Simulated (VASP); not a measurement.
# LiWS3 (P6/mmm) in VASP: further runs

The runs below take LiWS3 through single point, relaxation of cell and atoms, with PBE.

Program: VASP 6.6.1. These are calculated values, not measurements. Logs are shortened: lines on timing, memory, paths and dates and some standing lists are left out, and cuts for length are marked.

### 1 The cell of the first run

Symmetry: P6/mmm, No. 191, hexagonal system. The conventional cell has a = 4.962 Å, b = 4.962 Å, c = 4.462 Å, α = 90.00°, β = 90.00°, γ = 120.00°. Li (site symmetry 6/mmm) is surrounded by 2 W at 2.23 Å and 6 S at 2.48 Å. W (site symmetry 6/mmm) has 2 Li at 2.23 Å as nearest neighbours. S (site symmetry mmm) has 4 S at 2.48 Å and 2 Li at 2.48 Å as nearest neighbours.

The cell was built by a generator and needn't be a form met in nature.

### 2 Single point, PBE (random cell by space group and Wyckoff sites (P6/mmm, No. 191))

File INCAR:

```
SYSTEM = LiWS3
ALGO = Normal
EDIFF = 1E-7
ENCUT = 520
GGA = PE
ISIF = 2
ISMEAR = 0
LASPH = .True.
LCHARG = .False.
LREAL = .False.
LWAVE = .False.
NBANDS = 26
NELM = 100
PREC = Accurate
SIGMA = 0.1
```

File KPOINTS:

```
k-points
0
Gamma
  9 9 8
  0 0 0
```

File POSCAR:

```
LiWS3
1.0
    4.9619836512      0.0000000000      0.0000000000
   -2.4809918256      4.2972038951      0.0000000000
    0.0000000000      0.0000000000      4.4624246082
Li W S
1 1 3
Direct
    0.0000000000      0.0000000000      0.5000000000
    0.0000000000      0.0000000000      0.0000000000
    0.5000000000      0.0000000000      0.5000000000
    0.0000000000      0.5000000000      0.5000000000
    0.5000000000      0.5000000000      0.5000000000
```

Potentials or basis: VASP PAW PBE potentials, release 64 (Li_sv, W_sv, S).

On the command line:

```sh
$ cat potpaw_PBE.64/Li_sv/POTCAR potpaw_PBE.64/W_sv/POTCAR potpaw_PBE.64/S/POTCAR > POTCAR
$ mpirun -np 1 vasp_std > vasp.out
```

OUTCAR:

```text
SYSTEM = LiWS3
   EDIFF = 1E-7
   ENCUT = 520
   GGA = PE
   ISIF = 2
   ISMEAR = 0
   LASPH = .True.
   LREAL = .False.
   NELM = 100
   PREC = Accurate

 ion  position               nearest neighbor table
   1  0.000  0.000  0.500-   2 2.23   2 2.23   5 2.48   4 2.48   4 2.48   5 2.48   3 2.48   3 2.48

   2  0.000  0.000  0.000-   1 2.23   1 2.23
   3  0.500  0.000  0.500-   4 2.48   5 2.48   5 2.48   4 2.48   1 2.48   1 2.48
   4  0.000  0.500  0.500-   1 2.48   3 2.48   1 2.48   3 2.48   5 2.48   5 2.48
   5  0.500  0.500  0.500-   1 2.48   3 2.48   3 2.48   1 2.48   4 2.48   4 2.48

  LATTYP: Found a hexagonal cell.
 ALAT       =     4.9619836512
 C/A-ratio  =     0.8993227148

  Lattice vectors:

 A1 = (   4.9619836512,   0.0000000000,   0.0000000000)
 A2 = (  -2.4809918256,   4.2972038951,   0.0000000000)
 A3 = (   0.0000000000,   0.0000000000,   4.4624246082)

Analysis of symmetry for initial positions (statically):
=====================================================================
 Subroutine PRICEL returns:
 Original cell was already a primitive cell.

 Routine SETGRP: Setting up the symmetry group for a
 hexagonal supercell.

 Subroutine GETGRP returns: Found 24 space group operations
 (whereof 24 operations were pure point group operations)
 out of a pool of 24 trial point group operations.

The static configuration has the point symmetry D_6h.

Analysis of symmetry for dynamics (positions and initial velocities):
=====================================================================
 Subroutine PRICEL returns:
 Original cell was already a primitive cell.

 Routine SETGRP: Setting up the symmetry group for a
 hexagonal supercell.

 Subroutine GETGRP returns: Found 24 space group operations
 (whereof 24 operations were pure point group operations)
 out of a pool of 24 trial point group operations.

The dynamic configuration has the point symmetry D_6h.

 Subroutine INISYM returns: Found 24 space group operations
 (whereof 24 operations are pure point group operations),
 and found     1 'primitive' translations

----------------------------------------------------------------------------------------

                                     Primitive cell

  volume of cell :      95.1507

  direct lattice vectors                    reciprocal lattice vectors
     4.961983651  0.000000000  0.000000000     0.201532304  0.116354730  0.000000000
    -2.480991826  4.297203895  0.000000000     0.000000000  0.232709460  0.000000000
     0.000000000  0.000000000  4.462424608     0.000000000  0.000000000  0.224093422

  length of vectors
     4.961983651  4.961983651  4.462424608     0.232709460  0.232709460  0.224093422

  position of ions in fractional coordinates (direct lattice)
     0.000000000  0.000000000  0.500000000
     0.000000000  0.000000000  0.000000000
     0.500000000  0.000000000  0.500000000
     0.000000000  0.500000000  0.500000000
     0.500000000  0.500000000  0.500000000

  ion indices of the primitive-cell ions
   primitive index   ion index
                 1           1
                 2           2
                 3           3
                 4           4
                 5           5

----------------------------------------------------------------------------------------

 KPOINTS: k-points

Automatic generation of k-mesh.
 Grid dimensions read from file:
 generate k-points for:    9    9    8

 Generating k-lattice:

  Cartesian coordinates                     Fractional coordinates (reciprocal lattice)
     0.022392478  0.012928303  0.000000000     0.111111111  0.000000000  0.000000000
     0.000000000  0.025856607  0.000000000     0.000000000  0.111111111  0.000000000
     0.000000000  0.000000000  0.028011678     0.000000000  0.000000000  0.125000000

  Length of vectors
     0.025856607  0.025856607  0.028011678

  Shift w.r.t. Gamma in fractional coordinates (k-lattice)
     0.000000000  0.000000000  0.000000000

 Subroutine IBZKPT returns following result:
 ===========================================

 Found     60 irreducible k-points:

 Following reciprocal coordinates:
            Coordinates               Weight
  0.000000  0.000000  0.000000      1.000000
  0.111111  0.000000  0.000000      6.000000
  0.222222 -0.000000  0.000000      6.000000
  0.333333 -0.000000  0.000000      6.000000
  0.444444 -0.000000  0.000000      6.000000
  0.111111  0.111111  0.000000      6.000000
[... 16 lines left out ...]
  0.333333  0.222222  0.125000     24.000000
  0.333333  0.333333  0.125000      4.000000
 [... further k-points ...]
   k-points           NKPTS =     60   k-points in BZ     NKDIM =     60   number of bands    NBANDS=     26
   number of dos      NEDOS =    301   number of ions     NIONS =      5
   total plane-waves  NPLWV =  57600
   dimension x,y,z NGX =    40 NGY =   40 NGZ =   36
   dimension x,y,z NGXF=    80 NGYF=   80 NGZF=   72
   ions per type =               1   1   3
   NGX,Y,Z   is equivalent  to a cutoff of  13.40, 13.40, 13.41 a.u.
   NGXF,Y,Z  is equivalent  to a cutoff of  26.80, 26.80, 26.82 a.u.
 SYSTEM =  LiWS3
   PREC   = accura    normal or accurate (medium, high low for compatibility)
   ISTART =      0    job   : 0-new  1-cont  2-samecut
   ICHARG =      2    charge: 1-file 2-atom 10-const
   ISPIN  =      1    spin polarized calculation?
   LNONCOLLINEAR =      F non collinear calculations
   LSORBIT =      F    spin-orbit coupling
   LASPH  =      T    aspherical Exc in radial PAW
   ENCUT  =  520.0 eV  38.22 Ry    6.18 a.u.   9.23  9.23  8.30*2*pi/ulx,y,z
   NELM   =    100;   NELMIN=  2; NELMDL= -5     # of ELM steps
   EDIFF  = 0.1E-06   stopping-criterion for ELM
   LREAL  =      F    real-space projection
   EDIFFG = 0.1E-05   stopping-criterion for IOM
   NSW    =      0    number of steps for IOM
   IBRION =     -1    ionic relax: 0-MD 1-quasi-New 2-CG
   NFREE  =      0    steps in history (QN), initial steepest desc. (CG)
   ISIF   =      2    stress and relaxation
   ISYM   =      2    0-nonsym 1-usesym 2-fastsym
   POTIM  = 0.5000    time-step for ionic-motion
   TEBEG  =    0.0;   TEEND  =   0.0 temperature during run
   PSTRESS=    0.0 pullay stress
   NELECT =      35.0000    total number of electrons
   NUPDOWN=      -1.0000    fix difference up-down
   EMIN   =  10.00;   EMAX   =-10.00  energy-range for DOS
   EFERMI =   0.00;   METHOD = LEGACY
   ISMEAR =     0;   SIGMA  =   0.10  broadening in eV -4-tet -1-fermi 0-gaus
   EFERMI_NEDOS =   21; number of points for ismear=-14 and -15
   IALGO  =     38    algorithm
   IMIX   =      4    mixing-type and parameters
     AMIX     =   0.40;   BMIX     =  1.00
     AMIX_MAG =   1.60;   BMIX_MAG =  1.00
  volume/ion in A,a.u.               =      19.03       128.42
  Fermi-wavevector in a.u.,A,eV,Ry     =   1.172988  2.216625 18.720257  1.375900
  Thomas-Fermi vector in A             =   2.309408
   LORBIT       =      0    0 simple, 1 ext, 2 COOP (PROOUT), +10 PAW based schemes
   GGA     = PE    functional components
   LHFCALC =     F    Hartree Fock is set to
   AEXX    =    0.0000 exact exchange contribution
   IVDW    =     0    specifies the selected vdW correction
   LEPSILON=     F    determine dielectric tensor
   LRPA    =     F    only Hartree local field effects (RPA)
 non-spin polarized calculation
 Gauss-broadening in eV      SIGMA  =   0.10
  energy-cutoff  :      520.00
  volume of cell :       95.15
 maximum number of plane-waves:      2578
 NGX is ok and might be reduce to    40
   NGX = 19   NGY = 19   NGZ = 17

 number of electron      35.0000010 magnetization

 Free energy of the ion-electron system (eV)
  ---------------------------------------------------
  ext. energy  EPLUGINS =         0.00000000
  ---------------------------------------------------
  free energy    TOTEN  =       -18.63379815 eV

  energy without entropy =      -18.58649674  energy(sigma->0) =      -18.61014744

 E-fermi :   5.3315     XC(G=0):  -9.8927

 val. band max:        5.3300432522   @ k =   0.2222   0.2222   0.3750
 cond. band min:       5.3327434612   @ k =   0.4444   0.1111   0.5000
 fundamental gap:      0.0027002090
 Fermi energy:         5.3314940108

 k-point     1 :       0.0000    0.0000    0.0000
  band No.  band energies     occupation
      1     -69.0449      2.00000
      2     -40.3111      2.00000
      3     -33.3480      2.00000
      4     -33.3480      2.00000
      5     -33.0098      2.00000
      6     -11.0192      2.00000
[... 18 lines left out ...]
     25      11.2463      0.00000
     26      11.3132      0.00000

 k-point     2 :       0.1111    0.0000    0.0000
  band No.  band energies     occupation
      1     -69.0449      2.00000
      2     -40.3111      2.00000
      3     -33.3481      2.00000
      4     -33.3480      2.00000
      5     -33.0098      2.00000
      6     -10.9479      2.00000
[... 18 lines left out ...]
     25      10.9751      0.00000
     26      11.5082      0.00000

 k-point     3 :       0.2222   -0.0000    0.0000
  band No.  band energies     occupation
      1     -69.0449      2.00000
      2     -40.3110      2.00000
      3     -33.3483      2.00000
      4     -33.3481      2.00000
      5     -33.0098      2.00000
      6     -10.7388      2.00000
[... 18 lines left out ...]
     25      10.2641      0.00000
     26      11.2836      0.00000

 k-point     4 :       0.3333   -0.0000    0.0000
  band No.  band energies     occupation
      1     -69.0449      2.00000
      2     -40.3110      2.00000
      3     -33.3486      2.00000
      4     -33.3482      2.00000
      5     -33.0098      2.00000
      6     -10.4135      2.00000
[... 18 lines left out ...]
     25       9.5460      0.00000
     26      10.7596      0.00000
[... 496 lines left out ...]
      1     -69.0448      2.00000
      2     -40.3136      2.00000
      3     -33.3485      2.00000
      4     -33.3482      2.00000
      5     -33.0042      2.00000
      6     -10.2062      2.00000
[... 18 lines left out ...]
     25       9.8424      0.00000
     26      10.3518      0.00000

 k-point    23 :       0.3333    0.2222    0.1250
  band No.  band energies     occupation
      1     -69.0448      2.00000
      2     -40.3135      2.00000
      3     -33.3486      2.00000
      4     -33.3483      2.00000
      5     -33.0042      2.00000
      6      -9.8308      2.00000
[... 18 lines left out ...]
     25       9.7724      0.00000
     26       9.9680      0.00000

 k-point    24 :       0.3333    0.3333    0.1250
  band No.  band energies     occupation
      1     -69.0448      2.00000
      2     -40.3135      2.00000
      3     -33.3485      2.00000
      4     -33.3485      2.00000
      5     -33.0042      2.00000
      6      -9.4182      2.00000
[... 18 lines left out ...]
     25       9.1204      0.00000
     26       9.9366      0.00000

 [... further k-points ...]
[... 5 lines left out ...]
  --------------------------------------------------------------------------------------
  -------------------------------------------------------------------------------------
  Total       -0.0856011     -0.0856011      0.1326802      0.0000000      0.0000000     -0.0000000
  in kB       -1.4413771     -1.4413771      2.2341093      0.0000000      0.0000000     -0.0000000
  external PRESSURE =      -0.2162149 kB  Pullay stress =       0.0000000 kB

 VOLUME and BASIS-vectors are now :
 -----------------------------------------------------------------------------
  energy-cutoff  :      520.00
  volume of cell :       95.15
      direct lattice vectors                 reciprocal lattice vectors
     4.961983651  0.000000000  0.000000000     0.201532304  0.116354730  0.000000000
    -2.480991826  4.297203895  0.000000000     0.000000000  0.232709460  0.000000000
     0.000000000  0.000000000  4.462424608     0.000000000  0.000000000  0.224093422

 POSITION                                       TOTAL-FORCE (eV/Angst)
 -----------------------------------------------------------------------------------
      0.00000      0.00000      2.23121         0.000000      0.000000      0.000000
      0.00000      0.00000      0.00000        -0.000000      0.000000      0.000000
      2.48099      0.00000      2.23121        -0.000000      0.000000      0.000000
     -1.24050      2.14860      2.23121         0.000000      0.000000      0.000000
      1.24050      2.14860      2.23121         0.000000      0.000000      0.000000
 -----------------------------------------------------------------------------------
    total drift:                                0.000000      0.000000     -0.000000

  FREE ENERGIE OF THE ION-ELECTRON SYSTEM (eV)
  ---------------------------------------------------
  free  energy   TOTEN  =       -18.6337981495 eV

  energy  without entropy=      -18.5864967374  energy(sigma->0) =      -18.61014744
```

Run time: 3.4 min. Hardware: 1 thread of Intel Xeon Platinum 8259CL at 2.50GHz (Skylake/Cascade Lake), shared host; peak memory 0.3 GiB.

What came out:

- Free energy: -18.6338 eV
- Band gap on the k mesh: none (metal or under the smearing width)

Caveat: the cutoff is under 1.25 times the usual one of these potentials, so pressure, stress and relaxed cells hold a basis-set (Pulay) error. Spin-orbit coupling is left out, which matters for the levels of W.

(Part 1 of 2 ends here.)
